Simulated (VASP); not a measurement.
Consider the following.

```
CELL_PARAMETERS angstrom
      3.58672     0.00000     0.00000
      0.00000     5.07239     0.00000
      0.00000     0.00000    29.32442
ATOMIC_POSITIONS crystal
  Hf 0.00000 0.00000 0.29340
  Hf 0.50000 0.50000 0.34072
  Hf 0.00000 0.00000 0.40969
  Hf 0.50000 0.50000 0.46915
  Hf 0.00000 0.00000 0.53085
  Hf 0.50000 0.50000 0.59031
  Hf 0.00000 0.00000 0.65928
  Hf 0.50000 0.50000 0.70660
  O  0.50000 0.23958 0.28474
  O  0.00000 0.25114 0.34746
  O  0.00000 0.74886 0.34746
  O  0.50000 0.76042 0.28474
  O  0.50000 0.24984 0.40797
  O  0.00000 0.24973 0.46938
  O  0.00000 0.75027 0.46938
  O  0.50000 0.75016 0.40797
  O  0.50000 0.25027 0.53062
  O  0.00000 0.25016 0.59203
  O  0.00000 0.74984 0.59203
  O  0.50000 0.74973 0.53062
  O  0.50000 0.24886 0.65254
  O  0.00000 0.26042 0.71526
  O  0.00000 0.73958 0.71526
  O  0.50000 0.75114 0.65254
```

Calculation: PBE GGA, VASP's PBE PAW potentials (set 64) (plane waves; VASP). Numerical set-up: PREC = Normal, LREAL = Auto, EDIFF = 1E-5, 450 eV cut-off, 6×4×1 Γ-centred mesh, Gaussian smearing of 0.050 eV, potentials Hf_pv O.

**Question.** The ions are relaxed. Give the cell that the relaxation ends in.

**Answer.** 
```
CELL_PARAMETERS angstrom
      3.58672     0.00000     0.00000
      0.00000     5.07239     0.00000
      0.00000     0.00000    29.32442
ATOMIC_POSITIONS crystal
  Hf 0.00000 0.00000 0.29394
  Hf 0.50000 0.50000 0.33966
  Hf 0.00000 0.00000 0.41195
  Hf 0.50000 0.50000 0.46646
  Hf 0.00000 0.00000 0.53354
  Hf 0.50000 0.50000 0.58805
  Hf 0.00000 0.00000 0.66034
  Hf 0.50000 0.50000 0.70606
  O  0.50000 0.23987 0.28451
  O  0.00000 0.25326 0.34695
  O  0.00000 0.74674 0.34695
  O  0.50000 0.76013 0.28451
  O  0.50000 0.24850 0.40802
  O  0.00000 0.25069 0.46958
  O  0.00000 0.74931 0.46958
  O  0.50000 0.75150 0.40802
  O  0.50000 0.24931 0.53042
  O  0.00000 0.25150 0.59198
  O  0.00000 0.74850 0.59198
  O  0.50000 0.75069 0.53042
  O  0.50000 0.24674 0.65305
  O  0.00000 0.26013 0.71549
  O  0.00000 0.73987 0.71549
  O  0.50000 0.75326 0.65305
```

**Question.** How much energy does the relaxation gain?

**Answer.** The energy (σ→0) changes by -5.0 meV/atom, in 12 ionic steps.

The cell is a thin slab with vacuum, built from HfO2 (fluorite, the high-temperature cubic form, which is unstable at 0 K; the monoclinic form is the stable one): (110) face.
